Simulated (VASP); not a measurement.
# GdCuN2 (Amm2) in VASP: single point with PBE+U

Aim: the single point of GdCuN2 with PBE+U.

All numbers are computed with VASP 6.6.1; they aren't measurements. Logs are shortened: lines on timing, memory, paths and dates and some standing lists are left out, and cuts for length are marked.

## Step 1: The structure

It takes space group Amm2 (No. 38, orthorhombic). The conventional cell has a = 3.598 Å, b = 4.279 Å, c = 6.886 Å, α = 90.00°, β = 90.00°, γ = 90.00°. Gd (site symmetry mm2) is surrounded by 4 N at 2.50 Å. Cu (site symmetry mm2) is surrounded by 4 N at 2.01 to 2.15 Å. Around N (site symmetry m) lie 1 N at 1.44 Å. N (site symmetry m) is surrounded by 1 N at 1.44 Å.

The cell comes from a database or a generator and needn't be the stable form of this composition.

## Step 2: Single point, PBE+U, collinear spin, twin_end start

Contents of INCAR:

```
PREC = Accurate ; ENCUT = 520
EDIFF = 1E-6 ; ISMEAR = -1
SIGMA = 0.02 ; LREAL = False
LASPH = True ; NELM = 150
ALGO = Normal ; ISIF = 2
LWAVE = False ; LCHARG = True
ISPIN = 2 ; MAGMOM = 7.65 -7.65 0 0 0.03 -0.03 -0.02 0.02
LORBIT = 11 ; LMAXMIX = 6
LDAU = True ; LDAUTYPE = 2
LDAUL = 3 2 -1 ; LDAUU = 6 6 0
LDAUJ = 0 0 0 ; LDAUPRINT = 1
GGA = PE ; LVHAR = True
NBANDS = 53 ; KPAR = 4
```

Contents of KPOINTS:

```
regular mesh
0
Gamma
  8 8 4
```

Contents of POSCAR:

```
GdCuN2
1.0
    3.5982456400      0.0000000000      0.0000000000
    0.0000000000      2.1396939500      3.4431405000
    0.0000000000     -4.2793879000      6.8862810000
Gd Cu N
2 2 4
Direct
    0.0000000000      0.0349754100      0.0174877050
    0.0000000000      0.0349754100      0.5174877050
    0.5000000000      0.3873608000      0.1936804000
    0.5000000000      0.3873608000      0.6936804000
    0.5000000000      0.5130985900      0.4247825550
    0.5000000000      0.5130985900      0.9247825550
    0.5000000000      0.8495651100      0.2565492950
    0.5000000000      0.8495651100      0.7565492950
```

Potentials or basis: VASP PAW PBE potentials, release 64 (Gd, Cu, N).

The run is started by

```
cat potpaw_PBE.64/Gd/POTCAR potpaw_PBE.64/Cu/POTCAR potpaw_PBE.64/N/POTCAR > POTCAR
mpirun -np 4 vasp_std > vasp.out
```

OUTCAR:

```text
PREC = Accurate
   ENCUT = 520
   EDIFF = 1E-6
   ISMEAR = -1
   LREAL = False
   LASPH = True
   NELM = 150
   ISIF = 2
   ISPIN = 2
   LORBIT = 11
   GGA = PE

 ion  position               nearest neighbor table
   1  0.000  0.035  0.017-   6 2.50   7 2.50   6 2.50   7 2.50   3 2.97   3 2.97   4 2.97   4 2.97
                             3 3.02   3 3.02
   2  0.000  0.035  0.517-   5 2.50   8 2.50   5 2.50   8 2.50   4 2.97   4 2.97   3 2.97   3 2.97
                             4 3.02   4 3.02
   3  0.500  0.387  0.194-   6 2.01   7 2.01   7 2.15   5 2.15   1 2.97   1 2.97   2 2.97   2 2.97
                             1 3.02   1 3.02
   4  0.500  0.387  0.694-   5 2.01   8 2.01   8 2.15   6 2.15   2 2.97   2 2.97   1 2.97   1 2.97
                             2 3.02   2 3.02
   5  0.500  0.513  0.425-   7 1.44   4 2.01   3 2.15   2 2.50   2 2.50
   6  0.500  0.513  0.925-   8 1.44   3 2.01   4 2.15   1 2.50   1 2.50
   7  0.500  0.850  0.257-   5 1.44   3 2.01   3 2.15   1 2.50   1 2.50
   8  0.500  0.850  0.757-   6 1.44   4 2.01   4 2.15   2 2.50   2 2.50

  LATTYP: Found a simple monoclinic cell.
 ALAT       =     4.0538261806
 B/A-ratio  =     0.8876171498
 C/A-ratio  =     1.7968747130
 COS(beta)  =    -0.0636546145

  Lattice vectors:

 A1 = (   0.0000000000,   2.1396939500,   3.4431405000)
 A2 = (  -3.5982456400,   0.0000000000,   0.0000000000)
 A3 = (   0.0000000000,  -6.4190818500,   3.4431405000)

Analysis of symmetry for initial positions (statically):
=====================================================================
 Subroutine PRICEL returns following result:

  LATTYP: Found a base centered orthorhombic cell.
 ALAT       =     4.2793879000
 B/A-ratio  =     1.6091742934
 C/A-ratio  =     0.8408318489
[... 12 lines left out ...]
 Subroutine GETGRP returns: Found  2 space group operations
 (whereof  2 operations were pure point group operations)
 out of a pool of  4 trial point group operations.

The static configuration has the point symmetry C_1h.

Analysis of symmetry for dynamics (positions and initial velocities):
=====================================================================
 Subroutine PRICEL returns following result:

  LATTYP: Found a base centered orthorhombic cell.
 ALAT       =     4.2793879000
 B/A-ratio  =     1.6091742934
 C/A-ratio  =     0.8408318489
[... 12 lines left out ...]
 Subroutine GETGRP returns: Found  2 space group operations
 (whereof  2 operations were pure point group operations)
 out of a pool of  4 trial point group operations.

The dynamic configuration has the point symmetry C_1h.

Analysis of structural, dynamic, and magnetic symmetry:
=====================================================================
 Subroutine PRICEL returns following result:

  LATTYP: Found a base centered orthorhombic cell.
 ALAT       =     4.2793879000
 B/A-ratio  =     1.6091742934
 C/A-ratio  =     0.8408318489
[... 12 lines left out ...]
 Subroutine GETGRP returns: Found  2 space group operations
 (whereof  2 operations were pure point group operations)
 out of a pool of  4 trial point group operations.

The overall configuration has the point symmetry C_1h.

 Subroutine INISYM returns: Found  2 space group operations
 (whereof  2 operations are pure point group operations),
 and found     2 'primitive' translations

----------------------------------------------------------------------------------------

                                     Primitive cell

  volume of cell :      53.0185
[... 124 lines left out ...]
   NUPDOWN=      -1.0000    fix difference up-down
   EMIN   =  10.00;   EMAX   =-10.00  energy-range for DOS
   EFERMI =   0.00;   METHOD = LEGACY
   ISMEAR =    -1;   SIGMA  =   0.02  broadening in eV -4-tet -1-fermi 0-gaus
   EFERMI_NEDOS =   21; number of points for ismear=-14 and -15
   IALGO  =     38    algorithm
   IMIX   =      4    mixing-type and parameters
     AMIX     =   0.40;   BMIX     =  1.00
     AMIX_MAG =   1.60;   BMIX_MAG =  1.00
  volume/ion in A,a.u.               =      13.25        89.45
  Fermi-wavevector in a.u.,A,eV,Ry     =   1.477817  2.792669 29.714346  2.183943
  Thomas-Fermi vector in A             =   2.592174
   LORBIT       =     11    0 simple, 1 ext, 2 COOP (PROOUT), +10 PAW based schemes
 LDA+U is selected, type is set to LDAUTYPE =  2
   angular momentum for each species LDAUL =     3    2   -1
   U (eV)           for each species LDAUU =   6.0  6.0  0.0
   J (eV)           for each species LDAUJ =   0.0  0.0  0.0
   GGA     = PE    functional components
   LHFCALC =     F    Hartree Fock is set to
   AEXX    =    0.0000 exact exchange contribution
   IVDW    =     0    specifies the selected vdW correction
   LEPSILON=     F    determine dielectric tensor
   LRPA    =     F    only Hartree local field effects (RPA)
 spin polarized calculation
  energy-cutoff  :      520.00
  volume of cell :      106.04
 maximum number of plane-waves:      2880
 NGX is ok and might be reduce to    28
   NGX = 13   NGY = 15   NGZ = 31

 number of electron      78.0000002 magnetization       0.0000000

atom =   1  type =  1  l = 3

 onsite density matrix

spin component  1
[... 132 lines left out ...]
  o =  0.9223  v =  0.0000  0.0000  0.0000  0.0000  0.0000 -0.0000  0.0070 -0.2264 -0.0000  0.9740      0.0000  0.0000  0.0000  0.0000  0.0000  0.0000  0.0000  0.0000  0.0000  0.0000
  o =  0.9239  v =  0.0000 -0.0041 -0.3011 -0.0000  0.9536  0.0000  0.0000  0.0000  0.0000  0.0000      0.0000  0.0000  0.0000  0.0000  0.0000  0.0000  0.0000  0.0000  0.0000  0.0000
  o =  0.9421  v =  0.0000  0.0000  0.0000  0.0000  0.0000 -0.0000  0.0220  0.9738 -0.0000  0.2262      0.0000  0.0000  0.0000  0.0000  0.0000  0.0000  0.0000  0.0000  0.0000  0.0000
  o =  0.9425  v = -0.0000  0.0244 -0.9533  0.0000 -0.3009  0.0000  0.0000  0.0000  0.0000  0.0000      0.0000  0.0000  0.0000  0.0000  0.0000  0.0000  0.0000  0.0000  0.0000  0.0000
  o =  0.9509  v =  0.0000  0.0000  0.0000  0.0000  0.0000 -0.9788 -0.0000  0.0000 -0.2048  0.0000      0.0000  0.0000  0.0000  0.0000  0.0000  0.0000  0.0000  0.0000  0.0000  0.0000
  o =  0.9510  v = -0.9860 -0.0000  0.0000  0.1666  0.0000  0.0000  0.0000  0.0000  0.0000  0.0000      0.0000  0.0000  0.0000  0.0000  0.0000  0.0000  0.0000  0.0000  0.0000  0.0000
  o =  0.9518  v = -0.0000  0.9997  0.0220  0.0000  0.0113  0.0000  0.0000  0.0000  0.0000  0.0000      0.0000  0.0000  0.0000  0.0000  0.0000  0.0000  0.0000  0.0000  0.0000  0.0000
  o =  0.9528  v =  0.0000  0.0000  0.0000  0.0000  0.0000 -0.0000  0.9997 -0.0199 -0.0000 -0.0118      0.0000  0.0000  0.0000  0.0000  0.0000  0.0000  0.0000  0.0000  0.0000  0.0000
  o =  0.9538  v =  0.0000  0.0000  0.0000  0.0000  0.0000  0.2048 -0.0000  0.0000 -0.9788  0.0000      0.0000  0.0000  0.0000  0.0000  0.0000  0.0000  0.0000  0.0000  0.0000  0.0000
  o =  0.9541  v =  0.1666 -0.0000  0.0000  0.9860 -0.0000  0.0000  0.0000  0.0000  0.0000  0.0000      0.0000  0.0000  0.0000  0.0000  0.0000  0.0000  0.0000  0.0000  0.0000  0.0000

 number of electron      78.0000002 magnetization      -0.0000000

 Free energy of the ion-electron system (eV)
  ---------------------------------------------------
  ext. energy  EPLUGINS =         0.00000000
  ---------------------------------------------------
  free energy    TOTEN  =       -60.27837594 eV

  energy without entropy =      -60.27549348  energy(sigma->0) =      -60.27693471

 E-fermi :   5.8296     XC(G=0): -11.4950

 val. band max:        5.8108607644   @ k =   0.5000   0.3750   0.5000
 cond. band min:       5.8324671550   @ k =   0.2500   0.5000   0.2500
 fundamental gap:      0.0216063906
 Fermi energy:         5.8296008824

 spin component 1

 k-point     1 :       0.0000    0.0000    0.0000
  band No.  band energies     occupation
      1     -39.8055      1.00000
      2     -36.6473      1.00000
      3     -17.2884      1.00000
      4     -17.1580      1.00000
      5     -17.0431      1.00000
      6     -15.1923      1.00000
[... 2585 lines left out ...]
     50       9.2847      0.00000
     51       9.5220      0.00000

 [... further k-points ...]

 [bands above 51 left out]

------------------------ aborting loop because EDIFF is reached ----------------------------------------

  FORCE on cell =-STRESS in cart. coord.  units (eV):
  Direction    XX          YY          ZZ          XY          YZ          ZX
  --------------------------------------------------------------------------------------
  -------------------------------------------------------------------------------------
  Total       -0.6714054     -1.6488449     -3.8960333      0.0000000     -0.0053232      0.0000000
  in kB      -10.1446771    -24.9134109    -58.8675612      0.0000000     -0.0804317      0.0000000
  external PRESSURE =     -31.3085497 kB  Pullay stress =       0.0000000 kB

 VOLUME and BASIS-vectors are now :
 -----------------------------------------------------------------------------
  energy-cutoff  :      520.00
  volume of cell :      106.04
      direct lattice vectors                 reciprocal lattice vectors
     3.598245640  0.000000000  0.000000000     0.277913211  0.000000000  0.000000000
     0.000000000  2.139693950  3.443140500     0.000000000  0.233678279  0.145216264
     0.000000000 -4.279387900  6.886281000     0.000000000 -0.116839140  0.072608132

 POSITION                                       TOTAL-FORCE (eV/Angst)
 -----------------------------------------------------------------------------------
      0.00000      0.00000      0.24085        -0.000000     -0.000107     -0.064686
      0.00000     -2.13969      3.68399        -0.000000     -0.000107     -0.064686
      1.79912      0.00000      2.66748         0.000000      0.000965     -0.061569
      1.79912     -2.13969      6.11062         0.000000      0.000965     -0.061569
      1.79912     -0.71994      4.69184        -0.000000     -0.314113      0.061308
      1.79912     -2.85963      8.13498        -0.000000     -0.314113      0.061308
      1.79912      0.71994      4.69184        -0.000000      0.313254      0.064948
      1.79912     -1.41976      8.13498        -0.000000      0.313254      0.064948
 -----------------------------------------------------------------------------------
    total drift:                                0.000000      0.000109      0.000765

  FREE ENERGIE OF THE ION-ELECTRON SYSTEM (eV)
  ---------------------------------------------------
  free  energy   TOTEN  =       -60.2783759370 eV

  energy  without entropy=      -60.2754934833  energy(sigma->0) =      -60.27693471

 total charge

# of ion       s       p       d       f       tot
--------------------------------------------------
    1        2.027   5.623   0.546   6.978  15.175
    2        2.027   5.623   0.546   6.978  15.175
    3        0.395   0.411   9.420   0.000  10.226
    4        0.395   0.411   9.420   0.000  10.226
    5        1.239   2.413   0.000   0.000   3.652
    6        1.239   2.413   0.000   0.000   3.652
    7        1.239   2.413   0.000   0.000   3.652
    8        1.239   2.413   0.000   0.000   3.652
--------------------------------------------------
tot          9.800  21.719  19.933  13.957  65.409

 magnetization (x)

# of ion       s       p       d       f       tot
--------------------------------------------------
    1       -0.005  -0.087   0.083   6.894   6.885
    2        0.005   0.087  -0.083  -6.894  -6.885
    3       -0.002   0.003  -0.001   0.000  -0.000
    4        0.002  -0.003   0.001   0.000   0.000
    5        0.004   0.035   0.000   0.000   0.039
    6       -0.004  -0.035   0.000   0.000  -0.039
    7       -0.004  -0.018   0.000   0.000  -0.022
    8        0.004   0.018   0.000   0.000   0.022
--------------------------------------------------
tot          0.000   0.000   0.000   0.000   0.000
```

Run time: 9.5 min. Hardware: 4 MPI ranks of Intel Xeon Platinum 8259CL at 2.50GHz (Skylake/Cascade Lake), shared host; peak memory 0.82 GiB.

Results:

| Property | Result |
| --- | --- |
| Free energy | -60.2784 eV |
| Pressure | -3.1 GPa |
| Largest force | 0.320 eV/Å |
| Band gap on the k mesh | none (metal or under the smearing width) |
| Net moment | 0.00 μB per cell |
| Site moments | Gd +6.88, -6.88; Cu -0.00, +0.00; N +0.04, -0.04, -0.02, +0.02 μB |
| Valence electrons inside the program's atomic spheres | Gd 15.18; Cu 10.23; N 3.65 |

Forces on the atoms (eV/Å):
```
Gd   0.000  0.000 -0.065
Gd   0.000  0.000 -0.065
Cu   0.000  0.001 -0.062
Cu   0.000  0.001 -0.062
N    0.000 -0.314  0.061
N    0.000 -0.314  0.061
N    0.000  0.313  0.065
N    0.000  0.313  0.065
```

Eigenvalues of the final occupation matrices:
```
    site  spin  trace                         eigenvalues
site 1 f     1   6.94  0.99 0.99 0.99 0.99 0.99 0.99 0.99
site 1 f     2   0.04  0.00 0.00 0.00 0.00 0.01 0.01 0.01
site 2 f     1   0.04  0.00 0.00 0.00 0.00 0.01 0.01 0.01
site 2 f     2   6.94  0.99 0.99 0.99 0.99 0.99 0.99 0.99
site 3 d     1   4.72            0.92 0.94 0.95 0.95 0.95
site 3 d     2   4.72            0.92 0.94 0.95 0.95 0.95
site 4 d     1   4.72            0.92 0.94 0.95 0.95 0.95
site 4 d     2   4.72            0.92 0.94 0.95 0.95 0.95
```

Caveat: spin-orbit coupling is left out, which moves the levels of the heavy elements. The state reached can hang on the start; a lower one may exist.
